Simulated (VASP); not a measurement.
Computed with PBE GGA with D3 dispersion (Becke-Johnson damping), VASP's PBE PAW potentials (set 64) (plane waves; VASP 6.6.1).

Input for VASP

KPOINTS:
```
kpoints
0
G
3 3 1
```

### POSCAR
```
WSe2 on Sb
1
    8.6780640000     0.0000000000     0.0000000000
   -4.3390320000     7.5154240000     0.0000000000
    0.0000000000     0.0000000000    26.5067700000
Sb W Se
16 7 14
Direct
  0.0000000000   0.0000000000   0.2829470000
  0.1666670000   0.3333330000   0.3397780000
  0.3333330000   0.1666670000   0.4246710000
  0.0000000000   0.0000000000   0.4815030000
  0.0000000000   0.5000000000   0.2829470000
  0.1666670000   0.8333330000   0.3397780000
  0.3333330000   0.6666670000   0.4246710000
  0.0000000000   0.5000000000   0.4815030000
  0.5000000000   0.0000000000   0.2829470000
  0.6666670000   0.3333330000   0.3397780000
  0.8333330000   0.1666670000   0.4246710000
  0.5000000000   0.0000000000   0.4815030000
  0.5000000000   0.5000000000   0.2829470000
  0.6666670000   0.8333330000   0.3397780000
  0.8333330000   0.6666670000   0.4246710000
  0.5000000000   0.5000000000   0.4815030000
  0.3492060000   0.2698410000   0.6539810000
  0.4920630000   0.6984130000   0.6539810000
  0.6349210000   0.1269840000   0.6539810000
  0.7777780000   0.5555560000   0.6539810000
  0.9206350000   0.9841270000   0.6539810000
  0.0634920000   0.4126980000   0.6539810000
  0.2063490000   0.8412700000   0.6539810000
  0.3015870000   0.4603170000   0.7170530000
  0.3015870000   0.4603170000   0.5909090000
  0.4444440000   0.8888890000   0.7170530000
  0.4444440000   0.8888890000   0.5909090000
  0.5873020000   0.3174600000   0.7170530000
  0.5873020000   0.3174600000   0.5909090000
  0.7301590000   0.7460320000   0.7170530000
  0.7301590000   0.7460320000   0.5909090000
  0.8730160000   0.1746030000   0.7170530000
  0.8730160000   0.1746030000   0.5909090000
  0.0158730000   0.6031750000   0.7170530000
  0.0158730000   0.6031750000   0.5909090000
  0.1587300000   0.0317460000   0.7170530000
  0.1587300000   0.0317460000   0.5909090000
```

### INCAR
```
ENCUT = 350
EDIFF = 1E-5
GGA = PE   # PBE
IBRION = 2   # conjugate gradients
LDIPOL = T
LMAXMIX = 6
ISIF = 2   # forces and stress, cell fixed
ISMEAR = 1   # Methfessel-Paxton
SYMPREC = 1E-4
SYSTEM = WSe2 on Sb
EDIFFG = -0.03   # ionic stop
IVDW = 12   # D3, Becke-Johnson
NELM = 100   # most electronic steps
LWAVE = T
PREC = Normal
LCHARG = F
NELMIN = 4
ALGO = Normal   # blocked Davidson
LREAL = Auto
IDIPOL = 3
DIPOL = 0.5 0.5 0.5
SIGMA = 0.1
LASPH = T   # aspherical one-centre terms
NSW = 70
```

POTCAR, in this order: Sb W Se (PBE.64 set). Program: vasp_std.

The run wrote:

**OSZICAR**
```
...
DAV:   6    -0.216286900535E+03    0.27982E-04   -0.32791E-04  1604   0.579E-02    0.283E-02
DAV:   7    -0.216286900337E+03    0.19775E-06   -0.10321E-04  1620   0.257E-02    0.140E-02
DAV:   8    -0.216286898932E+03    0.14047E-05   -0.15802E-05   964   0.112E-02
  26 F= -.23054400E+03 E0= -.23054421E+03  d E =-.519651E-02
       N       E                     dE             d eps       ncg     rms          rms(c)
DAV:   1    -0.216275796443E+03    0.11104E-01   -0.55721E-01  1230   0.166E+00    0.298E-01
DAV:   2    -0.216278542947E+03   -0.27465E-02   -0.33181E-02  1532   0.375E-01    0.167E-01
DAV:   3    -0.216278361683E+03    0.18126E-03   -0.15774E-03  1540   0.111E-01    0.116E-01
DAV:   4    -0.216278351251E+03    0.10432E-04   -0.43050E-04  1692   0.651E-02    0.824E-02
DAV:   5    -0.216278348400E+03    0.28510E-05   -0.40637E-04  1628   0.674E-02    0.381E-02
DAV:   6    -0.216278330853E+03    0.17547E-04   -0.14207E-04  1556   0.384E-02    0.182E-02
DAV:   7    -0.216278331201E+03   -0.34836E-06   -0.43292E-05  1428   0.170E-02
  27 F= -.23054488E+03 E0= -.23054510E+03  d E =-.607900E-02
       N       E                     dE             d eps       ncg     rms          rms(c)
DAV:   1    -0.216291323231E+03   -0.12992E-01   -0.13259E+00  1230   0.255E+00    0.322E-01
DAV:   2    -0.216295098155E+03   -0.37749E-02   -0.44869E-02  1588   0.440E-01    0.188E-01
DAV:   3    -0.216294645676E+03    0.45248E-03   -0.23614E-03  1620   0.136E-01    0.126E-01
DAV:   4    -0.216294630200E+03    0.15475E-04   -0.91767E-04  1708   0.940E-02    0.855E-02
DAV:   5    -0.216294569369E+03    0.60831E-04   -0.72053E-04  1668   0.858E-02    0.394E-02
DAV:   6    -0.216294559847E+03    0.95216E-05   -0.15989E-04  1476   0.381E-02    0.233E-02
DAV:   7    -0.216294563562E+03   -0.37151E-05   -0.45726E-05  1356   0.192E-02
  28 F= -.23054864E+03 E0= -.23054886E+03  d E =-.376069E-02
       N       E                     dE             d eps       ncg     rms          rms(c)
DAV:   1    -0.216299560210E+03   -0.50004E-02   -0.23416E-01  1230   0.107E+00    0.138E-01
DAV:   2    -0.216300237032E+03   -0.67682E-03   -0.81261E-03  1604   0.187E-01    0.784E-02
DAV:   3    -0.216300157189E+03    0.79843E-04   -0.44769E-04  1628   0.591E-02    0.511E-02
DAV:   4    -0.216300155852E+03    0.13371E-05   -0.15960E-04  1716   0.389E-02    0.344E-02
DAV:   5    -0.216300147800E+03    0.80519E-05   -0.12111E-04  1556   0.359E-02    0.163E-02
DAV:   6    -0.216300146276E+03    0.15238E-05   -0.28145E-05  1124   0.169E-02
  29 F= -.23054899E+03 E0= -.23054921E+03  d E =-.411246E-02
       N       E                     dE             d eps       ncg     rms          rms(c)
DAV:   1    -0.216313733021E+03   -0.13585E-01   -0.10354E+00  1230   0.226E+00    0.344E-01
DAV:   2    -0.216317568491E+03   -0.38355E-02   -0.46533E-02  1556   0.447E-01    0.200E-01
DAV:   3    -0.216317230338E+03    0.33815E-03   -0.24042E-03  1556   0.139E-01    0.133E-01
DAV:   4    -0.216317216201E+03    0.14137E-04   -0.78767E-04  1700   0.901E-02    0.874E-02
DAV:   5    -0.216317181868E+03    0.34332E-04   -0.65681E-04  1692   0.810E-02    0.497E-02
DAV:   6    -0.216317165870E+03    0.15999E-04   -0.16924E-04  1516   0.381E-02    0.248E-02
DAV:   7    -0.216317166736E+03   -0.86580E-06   -0.43302E-05  1348   0.193E-02
  30 F= -.23055202E+03 E0= -.23055224E+03  d E =-.303135E-02
       N       E                     dE             d eps       ncg     rms          rms(c)
DAV:   1    -0.216323382955E+03   -0.62171E-02   -0.22957E-01  1230   0.107E+00    0.164E-01
DAV:   2    -0.216324237814E+03   -0.85486E-03   -0.10514E-02  1564   0.212E-01    0.944E-02
DAV:   3    -0.216324157233E+03    0.80582E-04   -0.58780E-04  1556   0.683E-02    0.621E-02
DAV:   4    -0.216324152966E+03    0.42669E-05   -0.17501E-04  1708   0.419E-02    0.406E-02
DAV:   5    -0.216324146783E+03    0.61830E-05   -0.14263E-04  1596   0.386E-02    0.233E-02
DAV:   6    -0.216324142163E+03    0.46193E-05   -0.39006E-05  1196   0.193E-02
  31 F= -.23055243E+03 E0= -.23055264E+03  d E =-.343499E-02
       N       E                     dE             d eps       ncg     rms          rms(c)
DAV:   1    -0.216327150716E+03   -0.30039E-02   -0.16270E-01  1230   0.883E-01    0.184E-01
DAV:   2    -0.216327801007E+03   -0.65029E-03   -0.76116E-03  1564   0.189E-01    0.958E-02
DAV:   3    -0.216327796317E+03    0.46902E-05   -0.33507E-04  1668   0.409E-02    0.663E-02
DAV:   4    -0.216327785670E+03    0.10646E-04   -0.62987E-05  1492   0.240E-02    0.273E-02
DAV:   5    -0.216327784800E+03    0.86999E-06   -0.66737E-05  1364   0.294E-02
  32 F= -.23055361E+03 E0= -.23055382E+03  d E =-.118041E-02
       N       E                     dE             d eps       ncg     rms          rms(c)
DAV:   1    -0.216327731738E+03    0.53933E-04   -0.85425E-05  1380   0.247E-02    0.569E-03
DAV:   2    -0.216327732265E+03   -0.52693E-06   -0.86297E-06   812   0.766E-03    0.397E-03
DAV:   3    -0.216327732306E+03   -0.41480E-07   -0.11824E-06   780   0.352E-03    0.272E-03
DAV:   4    -0.216327732404E+03   -0.97371E-07   -0.42699E-07   780   0.177E-03
  33 F= -.23055360E+03 E0= -.23055382E+03  d E =-.117728E-02
       N       E                     dE             d eps       ncg     rms          rms(c)
DAV:   1    -0.216329847946E+03   -0.21156E-02   -0.11708E-01  1230   0.761E-01    0.114E-01
DAV:   2    -0.216330232926E+03   -0.38498E-03   -0.45134E-03  1564   0.145E-01    0.641E-02
DAV:   3    -0.216330217247E+03    0.15679E-04   -0.18381E-04  1692   0.343E-02    0.440E-02
DAV:   4    -0.216330216283E+03    0.96376E-06   -0.77670E-05  1372   0.281E-02
  34 F= -.23055454E+03 E0= -.23055476E+03  d E =-.935453E-03
       N       E                     dE             d eps       ncg     rms          rms(c)
DAV:   1    -0.216331076293E+03   -0.85905E-03   -0.35941E-02  1230   0.423E-01    0.647E-02
DAV:   2    -0.216331187751E+03   -0.11146E-03   -0.13860E-03  1564   0.837E-02    0.396E-02
DAV:   3    -0.216331184917E+03    0.28335E-05   -0.98370E-05  1540   0.253E-02    0.258E-02
DAV:   4    -0.216331184269E+03    0.64879E-06   -0.21028E-05  1076   0.164E-02
  35 F= -.23055465E+03 E0= -.23055486E+03  d E =-.104228E-02
       N       E                     dE             d eps       ncg     rms          rms(c)
DAV:   1    -0.216332355298E+03   -0.11704E-02   -0.70215E-02  1230   0.596E-01    0.103E-01
DAV:   2    -0.216332646830E+03   -0.29153E-03   -0.34560E-03  1516   0.126E-01    0.548E-02
DAV:   3    -0.216332643821E+03    0.30082E-05   -0.18456E-04  1628   0.345E-02    0.329E-02
DAV:   4    -0.216332643288E+03    0.53323E-06   -0.41188E-05  1188   0.225E-02
  36 F= -.23055533E+03 E0= -.23055554E+03  d E =-.679675E-03
       N       E                     dE             d eps       ncg     rms          rms(c)
DAV:   1    -0.216333205717E+03   -0.56190E-03   -0.42343E-02  1230   0.463E-01    0.788E-02
DAV:   2    -0.216333376276E+03   -0.17056E-03   -0.20723E-03  1532   0.981E-02    0.456E-02
DAV:   3    -0.216333375433E+03    0.84339E-06   -0.12964E-04  1548   0.290E-02    0.270E-02
DAV:   4    -0.216333375547E+03   -0.11414E-06   -0.25402E-05  1108   0.183E-02
  37 F= -.23055545E+03 E0= -.23055567E+03  d E =-.804783E-03
       N       E                     dE             d eps       ncg     rms          rms(c)
DAV:   1    -0.216334164901E+03   -0.78947E-03   -0.34167E-02  1230   0.417E-01    0.731E-02
DAV:   2    -0.216334324644E+03   -0.15974E-03   -0.19306E-03  1548   0.954E-02    0.513E-02
DAV:   3    -0.216334323306E+03    0.13377E-05   -0.11618E-04  1524   0.281E-02    0.321E-02
DAV:   4    -0.216334325486E+03   -0.21799E-05   -0.27946E-05  1100   0.199E-02
  38 F= -.23055594E+03 E0= -.23055616E+03  d E =-.487272E-03
```

File OUTCAR:
```
------------------------ aborting loop because EDIFF is reached ----------------------------------------
 Edisp (eV)  -14.22161
  FORCE on cell =-STRESS in cart. coord.  units (eV):
  Direction    XX          YY          ZZ          XY          YZ          ZX
  --------------------------------------------------------------------------------------
  Total      -7.98758    -8.00858     0.21161     0.07884    -0.14932    -0.23502
  in kB      -7.40274    -7.42221     0.19611     0.07307    -0.13839    -0.21781
  external pressure =       -4.88 kB  Pullay stress =        0.00 kB
  volume of cell :     1728.75
      direct lattice vectors                 reciprocal lattice vectors
     8.678064000  0.000000000  0.000000000     0.115233075  0.066529846  0.000000000
    -4.339032000  7.515424000  0.000000000     0.000000000  0.133059692  0.000000000
     0.000000000  0.000000000 26.506770000     0.000000000  0.000000000  0.037726211
 POSITION                                       TOTAL-FORCE (eV/Angst)
 -----------------------------------------------------------------------------------
     -4.31899      7.51228      7.38074         0.010081      0.005446     -0.004408
      0.00393      2.51497      8.88142        -0.001145      0.004007     -0.005266
      2.12901      1.27033     11.12202        -0.006100     -0.010881     -0.024381
      4.27439      7.51314     12.60954         0.015649      0.005641     -0.013056
     -2.18016      3.77705      7.38194         0.004561      0.000246      0.005389
     -2.16552      6.26679      8.92604         0.000945     -0.010086     -0.024305
      0.02808      5.03693     11.13600         0.000657      0.004188     -0.004482
      6.54981      3.68362     12.58544        -0.010945      0.016536      0.000369
     -0.00019      7.50119      7.38507         0.002999     -0.010719      0.000768
      4.32794      2.50411      8.88372        -0.002719      0.006675     -0.001235
      6.51753      1.24266     10.99730         0.006105      0.001056     -0.001845
      4.36094      0.07960     12.58050        -0.002571     -0.011120     -0.002540
      2.16990      3.74822      7.34462         0.009224     -0.009128      0.006238
      2.18265      6.24415      8.88211         0.001641     -0.004887     -0.005382
      4.36210      4.99000     11.12292         0.008766      0.000471     -0.007633
      2.19277      3.76686     12.65307         0.004184      0.012524     -0.004501
      1.85731      2.03268     17.43593         0.006314      0.002127      0.014679
      1.24376      5.24234     17.44455        -0.005046     -0.023651      0.013581
      4.95716      0.94813     17.43262        -0.000068      0.009513      0.011806
      4.33058      4.17383     17.43764        -0.009474      0.003444      0.017228
      3.72124      7.39830     17.42996        -0.014945      0.001137      0.003032
     -1.25072      3.10126     17.43759        -0.002844     -0.003397      0.009362
     -1.86077      6.32632     17.46915        -0.011008     -0.010181      0.016616
      0.61160      3.45718     19.12394        -0.005193     -0.005646      0.002835
      0.60466      3.45913     15.75429        -0.003152      0.002535      0.003684
      0.01141      6.68079     19.13489         0.007890     -0.016151      0.005629
     -0.00937      6.65751     15.78147         0.006604      0.009560      0.000478
      3.71620      2.38193     19.11874        -0.001716     -0.014785      0.003450
      3.71898      2.37911     15.74353        -0.000240      0.016096     -0.005583
      3.10252      5.61032     19.12305        -0.002308      0.013178     -0.005685
      3.09693      5.61001     15.74380        -0.003098     -0.006653      0.004101
      6.81595      1.30821     19.11292         0.004890      0.003455     -0.020268
      6.81449      1.31159     15.73135         0.005292      0.004004      0.003603
     -2.48972      4.52560     19.13324        -0.009625      0.001985      0.002950
     -2.48797      4.55450     15.78148        -0.002529     -0.004304     -0.006998
      1.23079      0.25046     19.13061         0.003076      0.010687      0.005618
      1.25530      0.23713     15.76493        -0.004150      0.007076      0.006151
 -----------------------------------------------------------------------------------
    total drift:                               -0.084236      0.015189     -0.056334
  FREE ENERGIE OF THE ION-ELECTRON SYSTEM (eV)
  ---------------------------------------------------
  free  energy   TOTEN  =      -230.5559392012 eV

  energy  without entropy=     -230.5565871593  energy(sigma->0) =     -230.55615519

 reached required accuracy - stopping structural energy minimisation
```
(Selected blocks of OUTCAR.)

**CONTCAR**
```
WSe2 on Sb
   1.00000000000000
     8.6780639999999991    0.0000000000000000    0.0000000000000000
    -4.3390319999999996    7.5154240000000003    0.0000000000000000
     0.0000000000000000    0.0000000000000000   26.5067699999999995
  Sb              W               Se
    16     7    14
Direct
     0.0021000176877468    0.9995821497981355    0.2784475339979379
     0.1677730222409131    0.3346406176660655    0.3350623678799411
     0.3298474247252588    0.1690295741065160    0.4195917438625908
     0.9923994432336652    0.9996959144333004    0.4757100178491326
     0.0000600036476960    0.5025727611237860    0.2784925941442294
     0.1673894484793687    0.8338568737209279    0.3367457039795845
     0.3383412239004533    0.6702119016518356    0.4201189820553012
     0.9998252119764730    0.4901412200347334    0.4748009005052670
     0.4990312449416592    0.9981055849869617    0.2786106576977871
     0.6653194408403817    0.3331956617552051    0.3351490436999788
     0.8337089127927751    0.1653482130923523    0.4148864560214837
     0.5078204236867706    0.0105921746589759    0.4746145066911837
     0.4994129083797311    0.4987371698997956    0.2770845846350625
     0.6669362451166566    0.8308452780360532    0.3350882539676674
     0.8346423913803124    0.6639676248670577    0.4196257922023273
     0.5032880974033227    0.5012178458758034    0.4773524676864374
     0.3492568475917518    0.2704676702029050    0.6577917317682646
     0.4920943779228884    0.6975437882191808    0.6581166251558209
     0.6343072756459019    0.1261576766873173    0.6576665581391760
     0.7767097136625498    0.5553681269958942    0.6578560919576848
     0.9210170281390816    0.9844152401488635    0.6575663856508996
     0.0622017749545332    0.4126520465794199    0.6578540604458094
     0.2064664930098696    0.8417778979428067    0.6590448951611581
     0.3004817098940399    0.4600109318694873    0.7214737392550997
     0.2998123559516946    0.4602703204679612    0.5943495825807071
     0.4457866854181582    0.8889434199025749    0.7218869100922586
     0.4418435513621714    0.8858464270153529    0.5953749115625617
     0.5866987654970607    0.3169389687912269    0.7212774946681645
     0.5868306974544435    0.3165631273760912    0.5939436359206847
     0.7307659614584305    0.7465070934774987    0.7214402036729671
     0.7301015467408289    0.7464659435774660    0.5939539151811282
     0.8724577334909379    0.1740696314227995    0.7210580524413523
     0.8725149749682224    0.1745199788248057    0.5934842222486743
     0.0141896819314729    0.6021747665554040    0.7218245503814509
     0.0163138390795160    0.6060199910439691    0.5953754340069427
     0.1584915982035043    0.0333267324574061    0.7217253063516679
     0.1604279271897422    0.0315526547340608    0.5947510864816900
```

The cell is a stack of two materials on one in-plane lattice.
